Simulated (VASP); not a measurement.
```
LiCl
1.0
    0.00000     2.50601     2.64110
    2.58977     0.00000     2.64110
    2.58977     2.50601     0.00000
Li Cl
1 1
Direct
  0.00000   0.00000   0.00000
  0.48932   0.51068   0.51068
```

The base run (VASP): PBE GGA, plane waves, VASP's PBE PAW potentials (set 64). Run with 520 eV cut-off, 8×8×8 Γ-centred mesh, Gaussian smearing of 0.050 eV, potentials Li_sv Cl.

One setting is varied; ΔE counts from the most expensive setting. The base run took about 20 core-seconds. The timings are rough (shared machines, no repeats); factors under 2 mean little.

Pressures at a finite cut-off, here 520 eV, hold a Pulay part, which wasn't tested here.

| setting | cost over the base run | electronic steps | ΔE (meV/atom) | pressure (GPa) |
|---|---|---|---|---|
| KGAMMA = .TRUE., KSPACING = 0.5, KPOINTS file removed | about 1/3 | 12 | 0.4 | -0.03 |
| base run | reference | 12 | 0.0 | -0.05 |
| KGAMMA = .FALSE., KSPACING = 0.4, KPOINTS file removed | within a factor of 2 | 12 | 0.0 | -0.05 |
| KGAMMA = .TRUE., KSPACING = 0.25, KPOINTS file removed | within a factor of 2 | 12 | 0.0 | -0.05 |
| KGAMMA = .TRUE., KSPACING = 0.2, KPOINTS file removed | about 2 times | 12 | 0.0 | -0.05 |
| KGAMMA = .FALSE., KSPACING = 0.3, KPOINTS file removed | about 3 times | 12 | 0.0 | -0.05 |

Left out are runs that failed, have no time on record or changed the cell.

The compound is LiCl in the rock salt structure. The cell was not relaxed at this level, it is distorted from the ideal structure.
